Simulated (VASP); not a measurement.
# MgS (I-4m2) in VASP: notebook, part 2 of 2

VASP 6.6.1. The steps go on from the part before.

## (3) Single point, PBEsol

This run uses another cell than the first one, of 22.94 Å³/atom, 1.016 times its volume.

The input, INCAR:

```
ALGO = Normal
EDIFF = 1E-6
ENCUT = 520
GGA = PS
ISIF = 2
ISMEAR = 0
LASPH = True
LCHARG = False
LREAL = False
LWAVE = False
NBANDS = 16
NELM = 80
PREC = Accurate
SIGMA = 0.01
```

The input, KPOINTS:

```
k-points
0
Gamma
  6 6 4
```

The input, POSCAR:

```
MgS
1.0
    4.0020000000      0.0000000000      0.0000000000
    0.0000000000      4.0020000000      0.0000000000
    0.0000000000      0.0000000000      5.7282221264
Mg S
2 2
Direct
    0.0000000000      0.0000000000      0.0000000000
    0.5000000000      0.5000000000      0.5000000000
    0.5000000000      0.0000000000      0.2500000000
    0.0000000000      0.5000000000      0.7500000000
```

Potentials or basis: VASP PAW PBE potentials, release 64 (Mg, S).

Run with:

```sh
> cat potpaw_PBE.64/Mg/POTCAR potpaw_PBE.64/S/POTCAR > POTCAR
> mpirun -np 1 vasp_std > vasp.out
```

OUTCAR:

```text
EDIFF = 1E-6
   ENCUT = 520
   GGA = PS
   ISIF = 2
   ISMEAR = 0
   LASPH = True
   LREAL = False
   NELM = 80
   PREC = Accurate

 ion  position               nearest neighbor table
   1  0.000  0.000  0.000-   3 2.46   4 2.46   4 2.46   3 2.46
   2  0.500  0.500  0.500-   3 2.46   4 2.46   3 2.46   4 2.46
   3  0.500  0.000  0.250-   1 2.46   2 2.46   2 2.46   1 2.46
   4  0.000  0.500  0.750-   1 2.46   2 2.46   1 2.46   2 2.46

  LATTYP: Found a simple tetragonal cell.
 ALAT       =     4.0020000000
 C/A-ratio  =     1.4313398617

  Lattice vectors:

 A1 = (   4.0020000000,   0.0000000000,   0.0000000000)
 A2 = (   0.0000000000,   4.0020000000,   0.0000000000)
 A3 = (   0.0000000000,   0.0000000000,   5.7282221264)

Analysis of symmetry for initial positions (statically):
=====================================================================
 Subroutine PRICEL returns following result:

  LATTYP: Found a body centered tetragonal cell.
 ALAT       =     4.0020000000
 C/A-ratio  =     1.4313398617

  Lattice vectors:

[... 183 lines left out ...]
  ---------------------------------------------------
  free energy    TOTEN  =       -17.82938337 eV

  energy without entropy =      -17.82938337  energy(sigma->0) =      -17.82938337

 E-fermi :   0.9893     XC(G=0):  -8.5349

 val. band max:        0.9449418505   @ k =   0.0000   0.0000   0.0000
 cond. band min:       4.1771280104   @ k =   0.0000   0.0000   0.0000
 fundamental gap:      3.2321861599
 Fermi energy:         0.9893241302

 k-point     1 :       0.0000    0.0000    0.0000
  band No.  band energies     occupation
      1     -10.2991      2.00000
      2      -9.4168      2.00000
      3      -1.9242      2.00000
      4      -0.0638      2.00000
      5      -0.0638      2.00000
      6       0.9130      2.00000
[... 433 lines left out ...]
      3      -2.2124      2.00000
      4      -2.2124      2.00000
      5       0.5769      2.00000
      6       0.5769      2.00000
[... 8 lines left out ...]
     15       9.3066      0.00000
     16       9.3066      0.00000

 [... further k-points ...]
[... 5 lines left out ...]
  --------------------------------------------------------------------------------------
  -------------------------------------------------------------------------------------
  Total       -0.5238546     -0.5238546     -0.6754894      0.0000000      0.0000000      0.0000000
  in kB       -9.1484462     -9.1484462    -11.7965522      0.0000000      0.0000000      0.0000000
  external PRESSURE =     -10.0311482 kB  Pullay stress =       0.0000000 kB

 VOLUME and BASIS-vectors are now :
 -----------------------------------------------------------------------------
  energy-cutoff  :      520.00
  volume of cell :       91.74
      direct lattice vectors                 reciprocal lattice vectors
     4.002000000  0.000000000  0.000000000     0.249875062  0.000000000  0.000000000
     0.000000000  4.002000000  0.000000000     0.000000000  0.249875062  0.000000000
     0.000000000  0.000000000  5.728222126     0.000000000  0.000000000  0.174574236

 POSITION                                       TOTAL-FORCE (eV/Angst)
 -----------------------------------------------------------------------------------
      0.00000      0.00000      0.00000         0.000000     -0.000000     -0.000000
      2.00100      2.00100      2.86411        -0.000000      0.000000     -0.000000
      2.00100      0.00000      1.43206        -0.000000      0.000000     -0.000000
      0.00000      2.00100      4.29617        -0.000000      0.000000      0.000000
 -----------------------------------------------------------------------------------
    total drift:                                0.000000     -0.000000     -0.000000

  FREE ENERGIE OF THE ION-ELECTRON SYSTEM (eV)
  ---------------------------------------------------
  free  energy   TOTEN  =       -17.8293833718 eV

  energy  without entropy=      -17.8293833718  energy(sigma->0) =      -17.82938337
```

OSZICAR:

```text
N       E                     dE             d eps       ncg     rms          rms(c)
DAV:   1     0.593547815810E+02    0.59355E+02   -0.59944E+03   960   0.801E+02
DAV:   2    -0.131573912450E+02   -0.72512E+02   -0.66992E+02  1400   0.134E+02
DAV:   3    -0.187348844393E+02   -0.55775E+01   -0.55590E+01  1344   0.407E+01
DAV:   4    -0.187996281713E+02   -0.64744E-01   -0.64738E-01  1168   0.542E+00
DAV:   5    -0.188008267120E+02   -0.11985E-02   -0.11985E-02  1280   0.737E-01    0.525E+00
DAV:   6    -0.179034263946E+02    0.89740E+00   -0.13357E+00  1024   0.529E+00    0.382E+00
DAV:   7    -0.178265726143E+02    0.76854E-01   -0.31991E-01  1136   0.262E+00    0.275E+00
DAV:   8    -0.178315436655E+02   -0.49711E-02   -0.29085E-02  1096   0.110E+00    0.165E+00
DAV:   9    -0.178292001633E+02    0.23435E-02   -0.38072E-03  1144   0.388E-01    0.435E-01
DAV:  10    -0.178293615530E+02   -0.16139E-03   -0.97795E-04  1280   0.142E-01    0.223E-02
DAV:  11    -0.178293850541E+02   -0.23501E-04   -0.32689E-05  1112   0.321E-02    0.754E-02
DAV:  12    -0.178293832755E+02    0.17785E-05   -0.63044E-06  1248   0.127E-02    0.150E-02
DAV:  13    -0.178293833718E+02   -0.96245E-07   -0.38014E-07   896   0.353E-03
   1 F= -.17829383E+02 E0= -.17829383E+02  d E =-.218483E-12
```

stdout:

```text
POSCAR found type information on POSCAR MgS
 POSCAR found :  2 types and       4 ions
 scaLAPACK will be used
 -----------------------------------------------------------------------------
|                                                                             |
|                                                                             |
|     You enforced a specific xc type in the INCAR file but a different       |
|     I HOPE YOU KNOW WHAT YOU ARE DOING!                                     |
|                                                                             |
 -----------------------------------------------------------------------------

 LDA part: xc-table for (Slater+PW92), standard interpolation
 POSCAR, INCAR and KPOINTS ok, starting setup
 FFT: planning ... GRIDC
 FFT: planning ... GRID_SOFT
 FFT: planning ... GRID
 WAVECAR not read
 entering main loop
```

It took 46 s on 1 thread of Intel Xeon Platinum 8259CL at 2.50GHz (Skylake/Cascade Lake), shared host; peak memory 0.2 GiB.

What came out:

| Property | Result |
| --- | --- |
| Free energy | -17.8294 eV |
| Pressure | -1.0 GPa |
| Band gap on the k mesh | 3.23 eV |

Stress tensor (GPa, compression positive):
```
-0.91  0.00  0.00
 0.00 -0.91  0.00
 0.00  0.00 -1.18
```

Caveat: the PAW data sets were made with another functional, which shifts forces and pressure a little.
